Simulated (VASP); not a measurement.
# AlGaN2 (R-3m) in VASP: settings compared

Aim: see how the results for AlGaN2 move with the level of theory and the settings. Levels: PBE, r2SCAN. Tasks: single point, relaxation of cell and atoms.

All numbers are computed with VASP 6.6.1; they aren't measurements. Logs are shortened: lines on timing, memory, paths and dates and some standing lists are left out, and cuts for length are marked.

### Step 1. The cell of the first run

It takes space group R-3m (No. 166, trigonal). The conventional cell has a = 2.949 Å, b = 2.949 Å, c = 14.457 Å, α = 90.00°, β = 90.00°, γ = 120.00°. Al (site symmetry -3m) has 6 N at 2.06 Å within 2.7 Å. Ga (site symmetry -3m) has 6 N at 2.12 Å within 2.8 Å. Within 2.7 Å of N (site symmetry 3m) lie 3 Al at 2.06 Å and 3 Ga at 2.12 Å.

### Step 2. Single point, PBE

Input file INCAR:

```
PREC = Accurate
ENCUT = 520
EDIFF = 1E-6
ISMEAR = -1
SIGMA = 0.02
LREAL = F
LASPH = T
NELM = 100
ALGO = Normal
ISIF = 2
LWAVE = F
LCHARG = F
GGA = PE
NBANDS = 21
```

Input file KPOINTS:

```
Automatic mesh
0
Gamma
  10 10 10
```

Input file POSCAR:

```
AlGaN2
1.0
    1.4747489658      0.8514467124      4.8191431298
   -1.4747489658      0.8514467124      4.8191431298
    0.0000000000     -1.7028934247      4.8191431298
Al Ga N
1 1 2
Direct
    1.0000000000      0.0000000000      0.0000000000
    0.5000000000      0.5000000000      0.5000000000
    0.2537688978      0.2537688978      0.2537688978
    0.7462311022      0.7462311022      0.7462311022
```

Potentials or basis: VASP PAW PBE potentials, release 64 (Al, Ga_d, N).

Launch:

```console
> cat potpaw_PBE.64/Al/POTCAR potpaw_PBE.64/Ga_d/POTCAR potpaw_PBE.64/N/POTCAR > POTCAR
> mpirun -np 1 vasp_std > vasp.out
```

OUTCAR:

```text
PREC = Accurate
   ENCUT = 520
   EDIFF = 1E-6
   ISMEAR = -1
   LREAL = F
   LASPH = T
   NELM = 100
   ISIF = 2
   GGA = PE

 ion  position               nearest neighbor table
   1  0.000  0.000  0.000-   4 2.06   3 2.06   4 2.06   4 2.06   3 2.06   3 2.06   2 2.95   2 2.95
                             2 2.95   2 2.95   2 2.95   2 2.95
   2  0.500  0.500  0.500-   3 2.12   4 2.12   3 2.12   3 2.12   4 2.12   4 2.12   1 2.95   1 2.95
                             1 2.95   1 2.95   1 2.95   1 2.95
   3  0.254  0.254  0.254-   1 2.06   1 2.06   1 2.06   2 2.12   2 2.12   2 2.12
   4  0.746  0.746  0.746-   1 2.06   1 2.06   1 2.06   2 2.12   2 2.12   2 2.12

  LATTYP: Found a trigonal (rhomboedric) cell.
 ALAT       =     5.1111629324
 COS(alpha) =     0.8334952049

  Lattice vectors:

 A1 = (   1.4747489658,   0.8514467124,   4.8191431298)
 A2 = (  -1.4747489658,   0.8514467124,   4.8191431298)
 A3 = (   0.0000000000,  -1.7028934247,   4.8191431298)

Analysis of symmetry for initial positions (statically):
=====================================================================
 Subroutine PRICEL returns:
 Original cell was already a primitive cell.

 Routine SETGRP: Setting up the symmetry group for a
 trigonal (rhombohedral) supercell.

 Subroutine GETGRP returns: Found 12 space group operations
 (whereof 12 operations were pure point group operations)
 out of a pool of 12 trial point group operations.

The static configuration has the point symmetry D_3d.

Analysis of symmetry for dynamics (positions and initial velocities):
=====================================================================
 Subroutine PRICEL returns:
 Original cell was already a primitive cell.

 Routine SETGRP: Setting up the symmetry group for a
 trigonal (rhombohedral) supercell.

 Subroutine GETGRP returns: Found 12 space group operations
 (whereof 12 operations were pure point group operations)
 out of a pool of 12 trial point group operations.

The dynamic configuration has the point symmetry D_3d.

 Subroutine INISYM returns: Found 12 space group operations
 (whereof 12 operations are pure point group operations),
 and found     1 'primitive' translations

----------------------------------------------------------------------------------------

                                     Primitive cell

  volume of cell :      36.3075

  direct lattice vectors                    reciprocal lattice vectors
     1.474748966  0.851446712  4.819143130     0.339040753  0.195745270  0.069168590
    -1.474748966  0.851446712  4.819143130    -0.339040753  0.195745270  0.069168590
     0.000000000 -1.702893425  4.819143130     0.000000000 -0.391490540  0.069168590

  length of vectors
     5.111162932  5.111162932  5.111162932     0.397553942  0.397553942  0.397553942

  position of ions in fractional coordinates (direct lattice)
     0.000000000  0.000000000  0.000000000
     0.500000000  0.500000000  0.500000000
     0.253768898  0.253768898  0.253768898
     0.746231102  0.746231102  0.746231102

  ion indices of the primitive-cell ions
   primitive index   ion index
                 1           1
                 2           2
                 3           3
                 4           4

----------------------------------------------------------------------------------------

 KPOINTS: Automatic mesh

Automatic generation of k-mesh.
 Grid dimensions read from file:
 generate k-points for:   10   10   10

 Generating k-lattice:

  Cartesian coordinates                     Fractional coordinates (reciprocal lattice)
     0.033904075  0.019574527  0.006916859     0.100000000 -0.000000000  0.000000000
    -0.033904075  0.019574527  0.006916859    -0.000000000  0.100000000  0.000000000
     0.000000000 -0.039149054  0.006916859     0.000000000  0.000000000  0.100000000

  Length of vectors
     0.039755394  0.039755394  0.039755394

  Shift w.r.t. Gamma in fractional coordinates (k-lattice)
     0.000000000  0.000000000  0.000000000

 Subroutine IBZKPT returns following result:
 ===========================================

 Found    116 irreducible k-points:

 Following reciprocal coordinates:
            Coordinates               Weight
  0.000000  0.000000  0.000000      1.000000
  0.100000  0.000000  0.000000      6.000000
  0.200000  0.000000  0.000000      6.000000
  0.300000  0.000000  0.000000      6.000000
  0.400000 -0.000000  0.000000      6.000000
  0.500000  0.000000  0.000000      3.000000
[... 16 lines left out ...]
  0.300000  0.300000  0.000000      6.000000
  0.400000  0.300000  0.000000     12.000000
 [... further k-points ...]
   k-points           NKPTS =    116   k-points in BZ     NKDIM =    116   number of bands    NBANDS=     21
   number of dos      NEDOS =    301   number of ions     NIONS =      4
   total plane-waves  NPLWV =  64000
   dimension x,y,z NGX =    40 NGY =   40 NGZ =   40
   dimension x,y,z NGXF=    80 NGYF=   80 NGZF=   80
   ions per type =               1   1   2
   NGX,Y,Z   is equivalent  to a cutoff of  13.01, 13.01, 13.01 a.u.
   NGXF,Y,Z  is equivalent  to a cutoff of  26.02, 26.02, 26.02 a.u.
 SYSTEM =  unknown system
   PREC   = accura    normal or accurate (medium, high low for compatibility)
   ISTART =      0    job   : 0-new  1-cont  2-samecut
   ICHARG =      2    charge: 1-file 2-atom 10-const
   ISPIN  =      1    spin polarized calculation?
   LNONCOLLINEAR =      F non collinear calculations
   LSORBIT =      F    spin-orbit coupling
   LASPH  =      T    aspherical Exc in radial PAW
   ENCUT  =  520.0 eV  38.22 Ry    6.18 a.u.   9.50  9.50  9.50*2*pi/ulx,y,z
   NELM   =    100;   NELMIN=  2; NELMDL= -5     # of ELM steps
   EDIFF  = 0.1E-05   stopping-criterion for ELM
   LREAL  =      F    real-space projection
   EDIFFG = 0.1E-04   stopping-criterion for IOM
   NSW    =      0    number of steps for IOM
   IBRION =     -1    ionic relax: 0-MD 1-quasi-New 2-CG
   NFREE  =      0    steps in history (QN), initial steepest desc. (CG)
   ISIF   =      2    stress and relaxation
   ISYM   =      2    0-nonsym 1-usesym 2-fastsym
   POTIM  = 0.5000    time-step for ionic-motion
   TEBEG  =    0.0;   TEEND  =   0.0 temperature during run
   PSTRESS=    0.0 pullay stress
   NELECT =      26.0000    total number of electrons
   NUPDOWN=      -1.0000    fix difference up-down
   EMIN   =  10.00;   EMAX   =-10.00  energy-range for DOS
   EFERMI =   0.00;   METHOD = LEGACY
   ISMEAR =    -1;   SIGMA  =   0.02  broadening in eV -4-tet -1-fermi 0-gaus
   EFERMI_NEDOS =   21; number of points for ismear=-14 and -15
   IALGO  =     38    algorithm
   IMIX   =      4    mixing-type and parameters
     AMIX     =   0.40;   BMIX     =  1.00
     AMIX_MAG =   1.60;   BMIX_MAG =  1.00
  volume/ion in A,a.u.               =       9.08        61.25
  Fermi-wavevector in a.u.,A,eV,Ry     =   1.464650  2.767786 29.187196  2.145198
  Thomas-Fermi vector in A             =   2.580600
   LORBIT       =      0    0 simple, 1 ext, 2 COOP (PROOUT), +10 PAW based schemes
   GGA     = PE    functional components
   LHFCALC =     F    Hartree Fock is set to
   AEXX    =    0.0000 exact exchange contribution
   IVDW    =     0    specifies the selected vdW correction
   LEPSILON=     F    determine dielectric tensor
   LRPA    =     F    only Hartree local field effects (RPA)
 non-spin polarized calculation
  energy-cutoff  :      520.00
  volume of cell :       36.31
 maximum number of plane-waves:      1011
 NGX is ok and might be reduce to    40
   NGX = 19   NGY = 19   NGZ = 19

 number of electron      26.0000003 magnetization

 Free energy of the ion-electron system (eV)
  ---------------------------------------------------
  ext. energy  EPLUGINS =         0.00000000
  ---------------------------------------------------
  free energy    TOTEN  =       -25.63935535 eV

  energy without entropy =      -25.63935535  energy(sigma->0) =      -25.63935535

 E-fermi :   8.9910     XC(G=0): -12.5808

 val. band max:        8.5006937364   @ k =   0.4000   0.4000   0.3000
 cond. band min:      10.6597527473   @ k =   0.5000   0.5000   0.0000
 fundamental gap:      2.1590590110
 Fermi energy:         8.9910196496

 k-point     1 :       0.0000    0.0000    0.0000
  band No.  band energies     occupation
      1      -8.6205      2.00000
      2      -5.5083      2.00000
      3      -5.4968      2.00000
      4      -5.4405      2.00000
      5      -5.4405      2.00000
      6      -5.2565      2.00000
[... 13 lines left out ...]
     20      21.6644      0.00000
     21      21.8406      0.00000

 k-point     2 :       0.1000    0.0000    0.0000
  band No.  band energies     occupation
      1      -8.4422      2.00000
      2      -5.8257      2.00000
      3      -5.4754      2.00000
      4      -5.4171      2.00000
      5      -5.3679      2.00000
      6      -5.2614      2.00000
[... 13 lines left out ...]
     20      21.7581      0.00000
     21      21.7790      0.00000

 k-point     3 :       0.2000    0.0000    0.0000
  band No.  band energies     occupation
      1      -7.9335      2.00000
      2      -6.0752      2.00000
      3      -5.4460      2.00000
      4      -5.3635      2.00000
      5      -5.3630      2.00000
      6      -5.2662      2.00000
[... 13 lines left out ...]
     20      20.3589      0.00000
     21      21.8215      0.00000
[... 457 lines left out ...]
 k-point    23 :       0.3000    0.3000    0.0000
  band No.  band energies     occupation
      1      -7.0014      2.00000
      2      -6.4098      2.00000
      3      -5.4471      2.00000
      4      -5.3376      2.00000
      5      -5.3046      2.00000
      6      -5.2263      2.00000
[... 13 lines left out ...]
     20      20.3206      0.00000
     21      22.2954      0.00000

 k-point    24 :       0.4000    0.3000    0.0000
  band No.  band energies     occupation
      1      -6.5112      2.00000
      2      -6.4208      2.00000
      3      -5.4531      2.00000
      4      -5.3356      2.00000
      5      -5.2778      2.00000
      6      -5.1409      2.00000
[... 13 lines left out ...]
     20      20.4480      0.00000
     21      22.1776      0.00000

 [... further k-points ...]
[... 5 lines left out ...]
  --------------------------------------------------------------------------------------
  -------------------------------------------------------------------------------------
  Total        0.0754222      0.0754222      0.0794501      0.0000000      0.0000000      0.0000000
  in kB        3.3282282      3.3282282      3.5059737      0.0000000      0.0000000      0.0000000
  external PRESSURE =       3.3874767 kB  Pullay stress =       0.0000000 kB

 VOLUME and BASIS-vectors are now :
 -----------------------------------------------------------------------------
  energy-cutoff  :      520.00
  volume of cell :       36.31
      direct lattice vectors                 reciprocal lattice vectors
     1.474748966  0.851446712  4.819143130     0.339040753  0.195745270  0.069168590
    -1.474748966  0.851446712  4.819143130    -0.339040753  0.195745270  0.069168590
     0.000000000 -1.702893425  4.819143130     0.000000000 -0.391490540  0.069168590

 POSITION                                       TOTAL-FORCE (eV/Angst)
 -----------------------------------------------------------------------------------
      0.00000      0.00000      0.00000         0.000000      0.000000     -0.000000
      0.00000      0.00000      7.22871         0.000000      0.000000     -0.000000
      0.00000      0.00000      3.66885         0.000000      0.000000      0.046732
      0.00000      0.00000     10.78858         0.000000     -0.000000     -0.046732
 -----------------------------------------------------------------------------------
    total drift:                               -0.000000      0.000000      0.000000

  FREE ENERGIE OF THE ION-ELECTRON SYSTEM (eV)
  ---------------------------------------------------
  free  energy   TOTEN  =       -25.6393553464 eV

  energy  without entropy=      -25.6393553464  energy(sigma->0) =      -25.63935535
```

Run time: 4.6 min. Hardware: 1 thread of Intel Xeon 8259CL, shared host; peak memory 0.3 GiB.

Results:

* Free energy: -25.6394 eV
* Pressure: 0.3 GPa
* Largest force: 0.047 eV/Å
* Band gap on the k mesh: 2.16 eV (least direct gap 2.63 eV)

Forces in eV/Å, atoms in the order of the input:
```
Al   0.000  0.000  0.000
Ga   0.000  0.000  0.000
N    0.000  0.000  0.047
N    0.000  0.000 -0.047
```

Levels at points of the mesh, in eV from the valence-band top:
| k point | band 11 | band 12 | band 13 | band 14 | band 15 | band 16 |
| --- | --- | --- | --- | --- | --- | --- |
| (0.00, 0.00, 0.00) | -0.20 | -0.17 | -0.17 | 3.47 | 5.33 | 9.87 |
| (0.50, 0.00, 0.00) | -3.13 | -1.94 | -1.64 | 4.46 | 5.74 | 8.44 |
| (0.50, 0.50, 0.00) | -2.77 | -0.51 | -0.47 | 2.16 | 5.22 | 6.63 |
| (0.50, 0.50, 0.50) | -0.76 | -0.03 | -0.03 | 5.57 | 5.77 | 9.65 |

A k mesh can miss the band edges.

### Step 3. Single point, r2SCAN

This run uses another cell than the first one, of 8.81 Å³/atom.

Input file POSCAR:

```
AlGaN2
1.0
    1.4602772615      0.8430914701      4.7706944672
   -1.4602772615      0.8430914701      4.7706944672
    0.0000000000     -1.6861829401      4.7706944673
Al Ga N
1 1 2
Direct
    1.0000000000      0.0000000000      0.0000000000
    0.5000000000      0.5000000000      0.5000000000
    0.2534012768      0.2534012768      0.2534012768
    0.7465987232      0.7465987232      0.7465987232
```

Input file INCAR.step1:

```
SYSTEM = AlGaN2
ALGO     = Normal         ! electronic algorithm
EDIFF    = 1E-4           ! SCF threshold, eV
ENCUT    = 520            ! plane-wave cutoff, eV
GGA      = PE             ! functional
ISMEAR   = -1             ! smearing method
LASPH    = .TRUE.         ! aspherical terms in the spheres
LCHARG   = .FALSE.        ! write CHGCAR
LREAL    = .FALSE.        ! projectors in reciprocal space
LWAVE    = .TRUE.         ! write WAVECAR
NBANDS   = 21             ! bands
NELM     = 60             ! most SCF steps
PREC     = Accurate       ! precision mode
SIGMA    = 0.02           ! smearing width, eV
```

Input file INCAR.step2:

```
SYSTEM = AlGaN2
ALGO     = Normal         ! electronic algorithm
EDIFF    = 1E-6           ! SCF threshold, eV
ENCUT    = 520            ! plane-wave cutoff, eV
ISIF     = 2              ! what is computed and relaxed
ISMEAR   = -1             ! smearing method
ISTART   = 1            
LASPH    = .TRUE.         ! aspherical terms in the spheres
LCHARG   = .FALSE.        ! write CHGCAR
LMIXTAU  = .TRUE.       
LREAL    = .FALSE.        ! projectors in reciprocal space
LWAVE    = .FALSE.        ! write WAVECAR
METAGGA  = R2SCAN         ! meta-GGA
NBANDS   = 21             ! bands
NELM     = 60             ! most SCF steps
PREC     = Accurate       ! precision mode
SIGMA    = 0.02           ! smearing width, eV
```

Input file KPOINTS:

```
k-points
0
G
  10 10 10
  0 0 0
```

Potentials or basis: VASP PAW PBE potentials, release 64 (Al, Ga_d, N).

Launch:

```console
> cat potpaw_PBE.64/Al/POTCAR potpaw_PBE.64/Ga_d/POTCAR potpaw_PBE.64/N/POTCAR > POTCAR
> cp INCAR.step1 INCAR
> mpirun -np 1 vasp_std > vasp.out
> cp INCAR.step2 INCAR
> mpirun -np 1 vasp_std > vasp.out
```

Run time: 18 min. Hardware: 1 thread of Intel Xeon 8259CL, shared host; peak memory 0.32 GiB.

Results (log left out):

* Free energy: -39.7571 eV
* Pressure: 0.4 GPa
* Largest force: 0.078 eV/Å
* Band gap on the k mesh: 3.06 eV (least direct gap 3.57 eV)

Forces on the atoms (eV/Å):
```
Al   0.000  0.000  0.000
Ga   0.000  0.000  0.000
N    0.000  0.000  0.078
N    0.000  0.000 -0.078
```

Stress tensor (GPa, compression positive):
```
0.36 0.00 0.00
0.00 0.36 0.00
0.00 0.00 0.52
```

Levels at points of the mesh, in eV from the valence-band top:
| k point | band 9 | band 10 | band 11 | band 12 | band 13 | band 14 | band 15 | band 16 | band 17 | band 18 |
| --- | --- | --- | --- | --- | --- | --- | --- | --- | --- | --- |
| (0.00, 0.00, 0.00) | -0.63 | -0.63 | -0.20 | -0.19 | -0.19 | 4.54 | 6.22 | 10.88 | 10.88 | 12.50 |
| (0.50, 0.00, 0.00) | -6.84 | -3.92 | -3.23 | -2.11 | -1.71 | 5.35 | 6.71 | 9.54 | 10.16 | 11.77 |
| (0.50, 0.50, 0.00) | -7.34 | -2.95 | -2.94 | -0.57 | -0.51 | 3.06 | 6.12 | 7.33 | 10.76 | 10.80 |
| (0.50, 0.50, 0.50) | -4.50 | -0.84 | -0.84 | -0.03 | -0.03 | 6.58 | 6.78 | 10.82 | 12.08 | 12.08 |

Caveat: the PAW data sets were made with another functional, which shifts forces and pressure a little.

### Step 4. Relaxation of cell and atoms, PBE

This run uses another cell than the first one, of 7.21 Å³/atom.

Input file INCAR:

```
PREC = Accurate ; ENCUT = 600
EDIFF = 1E-7 ; ISMEAR = -1
SIGMA = 0.02 ; LREAL = F
LASPH = T ; NELM = 100
ALGO = Normal ; ISIF = 3
LWAVE = F ; LCHARG = F
GGA = PE ; IBRION = 2
NSW = 80 ; EDIFFG = -0.005
```

Input file KPOINTS:

```
Automatic mesh
0
Gamma
  10 10 10
```

Input file POSCAR:

```
AlGaN2
1.0
    1.3658976631      0.7886013835      4.4610030873
   -1.3658976631      0.7886013835      4.4610030873
    0.0000000000     -1.5772027670      4.4610030873
Al Ga N
1 1 2
Direct
    1.0000000000      0.0000000000      0.0000000000
    0.5000000000      0.5000000000      0.5000000000
    0.2500000000      0.2500000000      0.2500000000
    0.7500000000      0.7500000000      0.7500000000
```

Launch:

```console
> cat potpaw_PBE.64/Al/POTCAR potpaw_PBE.64/Ga_d/POTCAR potpaw_PBE.64/N/POTCAR > POTCAR
> mpirun -np 1 vasp_std > vasp.out
```

Wall time 22 min (1 thread of Intel Xeon 8259CL, shared host); peak memory 0.3 GiB.

It converged, with:

| Property | Result |
| --- | --- |
| Free energy | -25.6337 eV |
| Relaxed volume | 9.09 Å³/atom |
| Relaxed cell | a = 5.113 Å, b = 5.113 Å, c = 5.113 Å, α = 33.54°, β = 33.54°, γ = 33.54° |
| Space group after relaxing (to 0.1 Å) | R-3m (No. 166) |
| Energy gained by relaxing | 450.9 meV/atom |
| Ionic steps | 8 |
| Pressure after relaxing | 0.0 GPa |
| Band gap on the k mesh | 2.14 eV (least direct gap 2.62 eV) |

The path:
```
step  energy change (eV)  largest force (eV/Å)  pressure (GPa)  volume (Å³)
   1              0.0000                2.2958           89.22        28.83
   2              0.1171                0.4460          -36.34        49.03
   3             -1.7973                0.1539           -3.17        36.88
   4             -1.8027                0.1109           -0.83        36.49
   5             -1.8032                0.0915            0.21        36.32
   6             -1.8037                0.0005           -0.10        36.37
   7             -1.8038                0.0072           -0.05        36.36
   8             -1.8038                0.0012            0.05        36.35
```

Final structure:
```
Al Ga N
1.0
     1.47533    0.85178    4.82129
    -1.47533    0.85178    4.82129
     0.00000   -1.70356    4.82129
Al Ga N
1 1 2
Cartesian
  0.0000 0.0000 14.4639
  0.0000 0.0000 7.2319
  0.0000 0.0000 3.6725
  0.0000 0.0000 10.7914
```

Levels at points of the mesh, in eV from the valence-band top:
```tsv
k point	band 9	band 10	band 11	band 12	band 13	band 14	band 15	band 16	band 17
(0.00, 0.00, 0.00)	-0.58	-0.58	-0.20	-0.17	-0.17	3.45	5.33	9.87	9.87
(0.50, 0.00, 0.00)	-6.60	-3.74	-3.13	-1.94	-1.65	4.45	5.74	8.42	9.11
(0.50, 0.50, 0.00)	-6.99	-2.78	-2.77	-0.51	-0.47	2.14	5.21	6.63	9.71
(0.50, 0.50, 0.50)	-4.32	-0.76	-0.76	-0.03	-0.03	5.55	5.76	9.61	11.11
```

Caveat: the volume moved by over 15 % at a fixed basis, so the end points are rough. A k mesh can miss the band edges.

### Step 5. The runs side by side

```tsv
task	level	cell	cutoff (eV)	gap on the mesh (eV)	pressure (GPa)	largest force (eV/Å)
single point	PBE	a = 5.111 Å, angles 33.5°, 4 atoms, atomic positions A	520	2.16	0.3	0.05
single point	r2SCAN	a = 5.060 Å, angles 33.5°, 4 atoms, atomic positions B	520	3.06	0.4	0.08
relaxation of cell and atoms	PBE	relaxed from a = 4.732 Å, angles 33.6°, 4 atoms, atomic positions C	600	2.14	0.0	-
```

Alike in all rows: potentials or basis VASP PAW PBE potentials, release 64 (Al, Ga_d, N); no spin polarisation; k mesh 10 × 10 × 10; smearing fermi-dirac 0.02 eV.

Caveats: the PAW data sets were made with another functional, which shifts forces and pressure a little (at least some runs); the volume moved by over 15 % at a fixed basis, so the end points are rough (at least some runs).

Total energies depend on the potentials used, so only differences within one code and one set of settings carry meaning.
